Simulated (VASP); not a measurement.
These are PBE GGA, VASP's PBE PAW potentials (set 64) (plane waves; VASP) values and carry that method's errors.

Input for VASP

File KPOINTS:
```
Automatic mesh
0
Gamma
8 8 1
0 0 0
```

**INCAR**
```
NELMIN = 4
LREAL = F
LDIPOL = T
LASPH = T   # aspherical one-centre terms
ENCUT = 400   # plane-wave cut-off (eV)
LMAXMIX = 4
LCHARG = F
LORBIT = 11   # lm-projected
SIGMA = 0.1   # width (eV)
NELM = 100   # most electronic steps
GGA = PE   # PBE
EDIFF = 1E-6
ALGO = Normal   # blocked Davidson
IDIPOL = 3
ISMEAR = 1   # Methfessel-Paxton
PREC = Normal
DIPOL = 0.5 0.5 0.5
LWAVE = F
SYSTEM = Sr(111) slab
LVHAR = T
```

POSCAR:
```
Sr(111) slab
1
    4.2563446135     0.0000000000     0.0000000000
   -2.1281728018     3.6861023544     0.0000000000
    0.0000000000     0.0000000000    28.7516100471
Sr
4
Direct
  1.0000000000   0.0000000000   0.3196940111
  0.6666670000   0.3333330000   0.4382533838
  0.3333330000   0.6666670000   0.5617466162
  1.0000000000   0.0000000000   0.6803059889
```

POTCAR, in this order: Sr_sv (PBE.64 set). Program: vasp_std. Read from the step before: WAVECAR.

What VASP printed:

### OSZICAR
```
       N       E                     dE             d eps       ncg     rms          rms(c)
DAV:   1    -0.588220163327E+01   -0.58822E+01   -0.16564E-03   640   0.626E-02    0.167E-01
DAV:   2    -0.588225927319E+01   -0.57640E-04   -0.71016E-03   640   0.128E-01    0.248E-01
DAV:   3    -0.588203095349E+01    0.22832E-03   -0.15935E-03   640   0.652E-02    0.488E-02
DAV:   4    -0.588203065008E+01    0.30341E-06   -0.51563E-05   544   0.135E-02    0.223E-02
DAV:   5    -0.588203047972E+01    0.17036E-06   -0.52746E-06   480   0.513E-03
   1 F= -.58820305E+01 E0= -.58812284E+01  d E =-.240612E-02
```

**OUTCAR**
```
------------------------ aborting loop because EDIFF is reached ----------------------------------------
  FORCE on cell =-STRESS in cart. coord.  units (eV):
  Direction    XX          YY          ZZ          XY          YZ          ZX
  --------------------------------------------------------------------------------------
  Total        0.2390346      0.2390346     -0.2349417     -0.0000000      0.0000000      0.0000000
  in kB        0.8489948      0.8489947     -0.8344577     -0.0000001      0.0000000      0.0000000
  external PRESSURE =       0.2878440 kB  Pullay stress =       0.0000000 kB
  volume of cell :      451.09
      direct lattice vectors                 reciprocal lattice vectors
     4.256344613  0.000000000  0.000000000     0.234943382  0.135644664  0.000000000
    -2.128172802  3.686102354  0.000000000     0.000000000  0.271289265  0.000000000
     0.000000000  0.000000000 28.751610047     0.000000000  0.000000000  0.034780661
 POSITION                                       TOTAL-FORCE (eV/Angst)
 -----------------------------------------------------------------------------------
      0.00000      0.00000      9.19172        -0.000000      0.000000      0.010900
      2.12817      1.22870     12.60049        -0.000000      0.000000      0.023364
     -0.00000      2.45740     16.15112         0.000000     -0.000000     -0.023364
      0.00000      0.00000     19.55989        -0.000000     -0.000000     -0.010900
 -----------------------------------------------------------------------------------
    total drift:                               -0.000000     -0.000000      0.000000
  FREE ENERGIE OF THE ION-ELECTRON SYSTEM (eV)
  ---------------------------------------------------
  free  energy   TOTEN  =        -5.8820304797 eV

  energy  without entropy=       -5.8796243574  energy(sigma->0) =       -5.88122844

 total charge

# of ion       s       p       d       tot
------------------------------------------
    1        2.073   5.697   0.118   7.889
    2        2.066   5.707   0.131   7.903
    3        2.066   5.707   0.131   7.903
    4        2.073   5.697   0.118   7.889
--------------------------------------------------
tot          8.279  22.807   0.498  31.584
```
(Selected blocks of OUTCAR.)

### OUTCAR
```
 val. band max:       -0.4263046895   @ k =   0.0000   0.0000   0.0000

 cond. band min:      -0.4083376684   @ k =   0.1250   0.0000   0.0000


 Fermi energy:        -0.4215321174

 k-point     1 :       0.0000    0.0000    0.0000
  band No.  band energies     occupation
      1     -37.4226      2.00000
      2     -37.4226      2.00000
      3     -37.0972      2.00000
      4     -37.0913      2.00000
      5     -19.4715      2.00000
      6     -19.4698      2.00000
      7     -19.2918      2.00000
      8     -19.2918      2.00000
      9     -19.2918      2.00000
     10     -19.2918      2.00000
     11     -19.1315      2.00000
     12     -19.0444      2.00000
     13     -19.0008      2.00000
     14     -19.0008      2.00000
     15     -18.9894      2.00000
     16     -18.9894      2.00000
     17      -4.0183      2.00000
     18      -3.5838      2.00000
     19      -2.8500      2.00000
     20      -2.0702      2.00000
     21      -0.4263      1.08068
     22      -0.1518     -0.00092
     23       0.2624     -0.00000
     24       0.9520     -0.00000

 k-point     2 :       0.1250    0.0000    0.0000
  band No.  band energies     occupation
      1     -37.4212      2.00000
      2     -37.4212      2.00000
      3     -37.0956      2.00000
      4     -37.0901      2.00000
      5     -19.4676      2.00000
      6     -19.4663      2.00000
      7     -19.3150      2.00000
      8     -19.3148      2.00000
      9     -19.2972      2.00000
     10     -19.2972      2.00000
     11     -19.1267      2.00000
     12     -19.0474      2.00000
     13     -19.0204      2.00000
     14     -19.0111      2.00000
     15     -19.0069      2.00000
     16     -18.9940      2.00000
     17      -3.7966      2.00000
     18      -3.3666      2.00000
     19      -2.6383      2.00000
     20      -1.8522      2.00000
     21      -0.4083      0.77882
     22      -0.0748     -0.00001
     23       0.3137     -0.00000
     24       0.9259     -0.00000
...
```

The cell is a thin slab with vacuum, built from Sr (fcc): (111) face.
